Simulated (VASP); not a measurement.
# Li16PSe7 (a cell with a defect) in VASP: electric field gradients with r2SCAN

Aim: the electric field gradients of Li16PSe7 (a cell with a defect) with r2SCAN.

All numbers are computed with VASP 6.6.1; they aren't measurements. Logs are shortened: lines on timing, memory, paths and dates and some standing lists are left out, and cuts for length are marked.

### 1 Starting point

The cell holds a defect, 24 atoms: a = 8.418 Å, b = 8.418 Å, c = 8.418 Å, α = 60.00°, β = 60.00°, γ = 60.00°.

### 2 Electric field gradients, r2SCAN

POSCAR reads:

```
Li16PSe7
1.0
    0.0000000000      5.9520885296      5.9520885296
    5.9520885296      0.0000000000      5.9520885296
    5.9520885296      5.9520885296      0.0000000000
Li P Se
16 1 7
Direct
    0.3731131558      0.3731131558      0.3731131558
    0.3731131558      0.3731131558      0.8806605327
    0.3731131558      0.8806605327      0.3731131558
    0.3563417503      0.8812194166      0.8812194166
    0.8806605327      0.3731131558      0.3731131558
    0.8812194166      0.3563417503      0.8812194166
    0.8812194166      0.8812194166      0.3563417503
    0.8812194166      0.8812194166      0.8812194166
    0.1187805834      0.1187805834      0.1187805834
    0.1187805834      0.1187805834      0.6436582497
    0.1187805834      0.6436582497      0.1187805834
    0.1193394673      0.6268868442      0.6268868442
    0.6436582497      0.1187805834      0.1187805834
    0.6268868442      0.1193394673      0.6268868442
    0.6268868442      0.6268868442      0.1193394673
    0.6268868442      0.6268868442      0.6268868442
    0.0000000000      0.0000000000      0.0000000000
    0.0000000000      0.0000000000      0.5000000000
    0.0000000000      0.5000000000      0.0000000000
    0.0000000000      0.5000000000      0.5000000000
    0.5000000000      0.0000000000      0.0000000000
    0.5000000000      0.0000000000      0.5000000000
    0.5000000000      0.5000000000      0.0000000000
    0.5000000000      0.5000000000      0.5000000000
```

INCAR.step1 reads:

```
PREC = Accurate
ENCUT = 520
ISMEAR = -1
SIGMA = 0.01
LREAL = Auto
LASPH = T
NELM = 100
NELECT = 96.0
NBANDS = 66
GGA = PE
ALGO = Normal
EDIFF = 1E-4
LWAVE = T
LCHARG = F
```

INCAR.step2 reads:

```
PREC = Accurate
ENCUT = 520
EDIFF = 1E-8
ISMEAR = -1
SIGMA = 0.01
LREAL = Auto
LASPH = T
NELM = 100
ALGO = Normal
ISIF = 2
LWAVE = F
LCHARG = F
METAGGA = R2SCAN
LMIXTAU = T
LEFG = T
NELECT = 96.0
NBANDS = 66
ISTART = 1
```

KPOINTS reads:

```
regular mesh
0
Gamma
  3 3 3
```

Potentials or basis: VASP PAW PBE potentials, release 64 (Li_sv, P, Se).

Command:

```sh
$ cat potpaw_PBE.64/Li_sv/POTCAR potpaw_PBE.64/P/POTCAR potpaw_PBE.64/Se/POTCAR > POTCAR
$ cp INCAR.step1 INCAR
$ mpirun -np 1 vasp_std > vasp.out
$ cp INCAR.step2 INCAR
$ mpirun -np 1 vasp_std > vasp.out
```

OUTCAR:

```text
PREC = Accurate
   ENCUT = 520
   EDIFF = 1E-8
   ISMEAR = -1
   LREAL = Auto
   LASPH = T
   NELM = 100
   ISIF = 2
   METAGGA = R2SCAN
   NELECT = 96.0
   ISTART = 1

 ion  position               nearest neighbor table
   1  0.373  0.373  0.373-  20 2.56  22 2.56  23 2.56  24 2.62
   2  0.373  0.373  0.881-  23 2.56  21 2.56  19 2.56  24 2.62
   3  0.373  0.881  0.373-  22 2.56  21 2.56  18 2.56  24 2.62
   4  0.356  0.881  0.881-  17 2.45  21 2.62  22 2.62  23 2.62
   5  0.881  0.373  0.373-  20 2.56  19 2.56  18 2.56  24 2.62
   6  0.881  0.356  0.881-  17 2.45  19 2.62  20 2.62  23 2.62
[... 8 lines left out ...]
  15  0.627  0.627  0.119-  23 2.56  21 2.56  19 2.56  24 2.62
  16  0.627  0.627  0.627-  20 2.56  22 2.56  23 2.56  24 2.62
  17  0.000  0.000  0.000-   8 2.45   9 2.45   7 2.45   4 2.45   6 2.45  10 2.45  11 2.45  13 2.45
[... 11 lines left out ...]
  23  0.500  0.500  0.000-   2 2.56  15 2.56   1 2.56  16 2.56  11 2.62  13 2.62   4 2.62   6 2.62

  24  0.500  0.500  0.500-   1 2.62  16 2.62   3 2.62   5 2.62  12 2.62  14 2.62  15 2.62   2 2.62

  LATTYP: Found a face centered cubic cell.
 ALAT       =    11.9041770592

  Lattice vectors:

 A1 = (   0.0000000000,   5.9520885296,   5.9520885296)
 A2 = (   5.9520885296,   0.0000000000,   5.9520885296)
 A3 = (   5.9520885296,   5.9520885296,   0.0000000000)

Analysis of symmetry for initial positions (statically):
=====================================================================
 Subroutine PRICEL returns:
 Original cell was already a primitive cell.

 Routine SETGRP: Setting up the symmetry group for a
 face centered cubic supercell.

 Subroutine GETGRP returns: Found 48 space group operations
 (whereof 48 operations were pure point group operations)
 out of a pool of 48 trial point group operations.

The static configuration has the point symmetry O_h .

Analysis of symmetry for dynamics (positions and initial velocities):
=====================================================================
 Subroutine PRICEL returns:
 Original cell was already a primitive cell.

 Routine SETGRP: Setting up the symmetry group for a
 face centered cubic supercell.

 Subroutine GETGRP returns: Found 48 space group operations
 (whereof 48 operations were pure point group operations)
 out of a pool of 48 trial point group operations.

The dynamic configuration has the point symmetry O_h .

 Subroutine INISYM returns: Found 48 space group operations
 (whereof 48 operations are pure point group operations),
 and found     1 'primitive' translations

----------------------------------------------------------------------------------------

                                     Primitive cell

  volume of cell :     421.7335

  direct lattice vectors                    reciprocal lattice vectors
     0.000000000  5.952088530  5.952088530    -0.084004127  0.084004127  0.084004127
     5.952088530  0.000000000  5.952088530     0.084004127 -0.084004127  0.084004127
     5.952088530  5.952088530  0.000000000     0.084004127  0.084004127 -0.084004127

  length of vectors
     8.417524323  8.417524323  8.417524323     0.145499416  0.145499416  0.145499416

  position of ions in fractional coordinates (direct lattice)
     0.373113156  0.373113156  0.373113156
     0.373113156  0.373113156  0.880660533
     0.373113156  0.880660533  0.373113156
     0.356341750  0.881219417  0.881219417
     0.880660533  0.373113156  0.373113156
     0.881219417  0.356341750  0.881219417
[... 16 lines left out ...]
     0.500000000  0.500000000  0.000000000
     0.500000000  0.500000000  0.500000000

  ion indices of the primitive-cell ions
   primitive index   ion index
                 1           1
                 2           2
                 3           3
                 4           4
                 5           5
                 6           6
[... 16 lines left out ...]
                23          23
                24          24

----------------------------------------------------------------------------------------

 KPOINTS: regular mesh

Automatic generation of k-mesh.
 Grid dimensions read from file:
 generate k-points for:    3    3    3

 Generating k-lattice:
[... 29 lines left out ...]
   NGX,Y,Z   is equivalent  to a cutoff of  12.64, 12.64, 12.64 a.u.
   NGXF,Y,Z  is equivalent  to a cutoff of  25.28, 25.28, 25.28 a.u.
 SYSTEM =  unknown system
   PREC   = accura    normal or accurate (medium, high low for compatibility)
   ISTART =      1    job   : 0-new  1-cont  2-samecut
   ICHARG =      0    charge: 1-file 2-atom 10-const
   ISPIN  =      1    spin polarized calculation?
   LNONCOLLINEAR =      F non collinear calculations
   LSORBIT =      F    spin-orbit coupling
   LASPH  =      T    aspherical Exc in radial PAW
   ENCUT  =  520.0 eV  38.22 Ry    6.18 a.u.  15.65 15.65 15.65*2*pi/ulx,y,z
   NELM   =    100;   NELMIN=  2; NELMDL=  0     # of ELM steps
   EDIFF  = 0.1E-07   stopping-criterion for ELM
   LREAL  =      T    real-space projection
   EDIFFG = 0.1E-06   stopping-criterion for IOM
   NSW    =      0    number of steps for IOM
   IBRION =     -1    ionic relax: 0-MD 1-quasi-New 2-CG
   NFREE  =      0    steps in history (QN), initial steepest desc. (CG)
   ISIF   =      2    stress and relaxation
   ISYM   =      2    0-nonsym 1-usesym 2-fastsym
   POTIM  = 0.5000    time-step for ionic-motion
   TEBEG  =    0.0;   TEEND  =   0.0 temperature during run
   PSTRESS=    0.0 pullay stress
   NELECT =      96.0000    total number of electrons
   NUPDOWN=      -1.0000    fix difference up-down
   EMIN   =  10.00;   EMAX   =-10.00  energy-range for DOS
   EFERMI =   0.00;   METHOD = LEGACY
   ISMEAR =    -1;   SIGMA  =   0.01  broadening in eV -4-tet -1-fermi 0-gaus
   EFERMI_NEDOS =   21; number of points for ismear=-14 and -15
   IALGO  =     38    algorithm
   IMIX   =      4    mixing-type and parameters
     AMIX     =   0.40;   BMIX     =  1.00
     AMIX_MAG =   1.60;   BMIX_MAG =  1.00
  volume/ion in A,a.u.               =      17.57       118.58
  Fermi-wavevector in a.u.,A,eV,Ry     =   0.999584  1.888939 13.594502  0.999168
  Thomas-Fermi vector in A             =   2.131884
   LORBIT       =      0    0 simple, 1 ext, 2 COOP (PROOUT), +10 PAW based schemes
   METAGGA = R2SCAN    functional components
   LHFCALC =     F    Hartree Fock is set to
   AEXX    =    0.0000 exact exchange contribution
   IVDW    =     0    specifies the selected vdW correction
   LEPSILON=     F    determine dielectric tensor
   LRPA    =     F    only Hartree local field effects (RPA)
 non-spin polarized calculation
  energy-cutoff  :      520.00
  volume of cell :      421.73
 maximum number of plane-waves:     11393
 NGX is ok and might be reduce to    64
   NGX = 31   NGY = 31   NGZ = 31

 number of electron      95.9999951 magnetization

 Free energy of the ion-electron system (eV)
  ---------------------------------------------------
  ext. energy  EPLUGINS =         0.00000000
  ---------------------------------------------------
  free energy    TOTEN  =      -177.29348052 eV

  energy without entropy =     -177.29348052  energy(sigma->0) =     -177.29348052

 E-fermi :   2.0167     XC(G=0):  -8.7623

 val. band max:        1.6897666783   @ k =   0.0000   0.0000   0.0000
 cond. band min:       4.1653497518   @ k =   0.0000   0.0000   0.0000
 fundamental gap:      2.4755830735
 Fermi energy:         2.0167253106

 k-point     1 :       0.0000    0.0000    0.0000
  band No.  band energies     occupation
      1     -45.5253      2.00000
      2     -45.5213      2.00000
      3     -45.5213      2.00000
      4     -45.5213      2.00000
      5     -45.5177      2.00000
      6     -45.5176      2.00000
[... 241 lines left out ...]
     59       7.7405      0.00000
     60       7.8582      0.00000
 [bands above 60 left out]

------------------------ aborting loop because EDIFF is reached ----------------------------------------

  FORCE on cell =-STRESS in cart. coord.  units (eV):
  Direction    XX          YY          ZZ          XY          YZ          ZX
  --------------------------------------------------------------------------------------
  -------------------------------------------------------------------------------------
  Total        6.4157355      6.4157355      6.4157355      0.0000000      0.0000000     -0.0000000
  in kB       24.3735557     24.3735557     24.3735557      0.0000000      0.0000000     -0.0000000
  external PRESSURE =      24.3735557 kB  Pullay stress =       0.0000000 kB

 VOLUME and BASIS-vectors are now :
 -----------------------------------------------------------------------------
  energy-cutoff  :      520.00
  volume of cell :      421.73
      direct lattice vectors                 reciprocal lattice vectors
     0.000000000  5.952088530  5.952088530    -0.084004127  0.084004127  0.084004127
     5.952088530  0.000000000  5.952088530     0.084004127 -0.084004127  0.084004127
     5.952088530  5.952088530  0.000000000     0.084004127  0.084004127 -0.084004127

 POSITION                                       TOTAL-FORCE (eV/Angst)
 -----------------------------------------------------------------------------------
      4.44161      4.44161      4.44161         0.020894      0.020894      0.020894
      7.46257      7.46257      4.44161        -0.020894     -0.020894      0.020894
      7.46257      4.44161      7.46257        -0.020894      0.020894     -0.020894
     10.49019      7.36607      7.36607        -0.006410      0.006410      0.006410
      4.44161      7.46257      7.46257         0.020894     -0.020894     -0.020894
      7.36607     10.49019      7.36607         0.006410     -0.006410      0.006410
[... 16 lines left out ...]
      2.97604      2.97604      5.95209         0.000000      0.000000      0.000000
      5.95209      5.95209      5.95209         0.000000      0.000000      0.000000
 -----------------------------------------------------------------------------------
    total drift:                               -0.000000     -0.000000      0.000000

  FREE ENERGIE OF THE ION-ELECTRON SYSTEM (eV)
  ---------------------------------------------------
  free  energy   TOTEN  =      -177.2934805186 eV

  energy  without entropy=     -177.2934805186  energy(sigma->0) =     -177.29348052

 Electric field gradients (V/A^2)
---------------------------------------------------------------------
 ion       V_xx      V_yy      V_zz      V_xy      V_xz      V_yz
---------------------------------------------------------------------
   1      -0.000     0.000     0.000     0.037     0.037     0.037
   2      -0.000    -0.000     0.001     0.038    -0.033    -0.033
   3      -0.000     0.001    -0.000    -0.033     0.038    -0.033
   4       0.001    -0.000    -0.000     0.443     0.443    -0.438
   5       0.001    -0.000    -0.000    -0.033    -0.033     0.038
   6      -0.000     0.001    -0.000     0.443    -0.438     0.443
[... 16 lines left out ...]
  23      -0.632    -0.632     1.264     5.797    -0.000    -0.000
  24      -0.000    -0.000     0.000    -0.000    -0.000    -0.000
---------------------------------------------------------------------

 Electric field gradients after diagonalization (V/A^2)
 (convention: |V_zz| > |V_xx| > |V_yy|)
----------------------------------------------------------------------
 ion       V_xx      V_yy      V_zz     asymmetry (V_yy - V_xx)/ V_zz
----------------------------------------------------------------------
   1      -0.037    -0.037     0.075       0.000
   2      -0.038    -0.031     0.069       0.095
   3      -0.038    -0.031     0.069       0.095
   4       0.445     0.437    -0.882       0.008
   5      -0.038    -0.031     0.069       0.095
   6       0.445     0.437    -0.882       0.008
[... 16 lines left out ...]
  23       5.165     1.264    -6.429       0.607
  24       0.000     0.000    -0.001       0.000
----------------------------------------------------------------------

           NMR quadrupolar parameters

 Cq : quadrupolar parameter    Cq=e*Q*V_zz/h
 eta: asymmetry parameters     (V_yy - V_xx)/ V_zz
 Q  : nuclear electric quadrupole moment in mb (millibarn)
----------------------------------------------------------------------
 ion       Cq(MHz)       eta       Q (mb)
----------------------------------------------------------------------
   1       0.000       0.000       1.000
   2       0.000       0.095       1.000
   3       0.000       0.095       1.000
   4      -0.002       0.008       1.000
   5       0.000       0.095       1.000
   6      -0.002       0.008       1.000
[... 16 lines left out ...]
  23      -0.016       0.607       1.000
  24      -0.000       0.000       1.000
----------------------------------------------------------------------
```

Wall time 35 min (1 thread of AMD EPYC 7R13 (Zen 3), shared host); peak memory 0.66 GiB.

Results:

```
Free energy            : -177.2935 eV
Largest force          : 0.036 eV/Å
Band gap on the k mesh : 2.48 eV, direct
```

Forces on the atoms (eV/Å):
```
Li   0.021  0.021  0.021
Li  -0.021 -0.021  0.021
Li  -0.021  0.021 -0.021
Li  -0.006  0.006  0.006
Li   0.021 -0.021 -0.021
Li   0.006 -0.006  0.006
Li   0.006  0.006 -0.006
Li  -0.006 -0.006 -0.006
Li   0.006  0.006  0.006
Li  -0.006 -0.006  0.006
Li  -0.006  0.006 -0.006
Li  -0.021  0.021  0.021
Li   0.006 -0.006 -0.006
Li   0.021 -0.021  0.021
Li   0.021  0.021 -0.021
Li  -0.021 -0.021 -0.021
P    0.000  0.000  0.000
Se   0.000  0.000  0.000
Se   0.000  0.000  0.000
Se   0.000  0.000  0.000
Se   0.000  0.000  0.000
Se   0.000  0.000  0.000
Se   0.000  0.000  0.000
Se   0.000  0.000  0.000
```

Electric field gradients, principal values (V/Å²):
```tsv
atom	Vxx	Vyy	Vzz
1 Li	-0.037	-0.037	0.075
2 Li	-0.031	-0.038	0.069
3 Li	-0.031	-0.038	0.069
4 Li	0.437	0.445	-0.882
5 Li	-0.031	-0.038	0.069
6 Li	0.437	0.445	-0.882
7 Li	0.437	0.445	-0.882
8 Li	0.439	0.439	-0.878
9 Li	0.439	0.439	-0.878
10 Li	0.437	0.445	-0.882
11 Li	0.437	0.445	-0.882
12 Li	-0.031	-0.038	0.069
13 Li	0.437	0.445	-0.882
14 Li	-0.031	-0.038	0.069
15 Li	-0.031	-0.038	0.069
16 Li	-0.037	-0.037	0.075
17 P	0.000	0.000	-0.001
18 Se	1.264	5.166	-6.429
19 Se	1.264	5.166	-6.429
20 Se	1.264	5.165	-6.429
21 Se	1.264	5.166	-6.429
22 Se	1.264	5.165	-6.429
23 Se	1.264	5.165	-6.429
24 Se	0.000	0.000	-0.001
```

Caveat: the cell carries a net charge on a neutralising background, which shifts energy and pressure; the cell is charged against a uniform background, so pressure and absolute levels hang on convention; the cutoff is under 1.25 times the usual one of these potentials, so pressure, stress and relaxed cells hold a basis-set (Pulay) error; the PAW data sets were made with another functional, which shifts forces and pressure a little. r2SCAN opens gaps a little over a GGA but as a rule still falls short of measured ones.
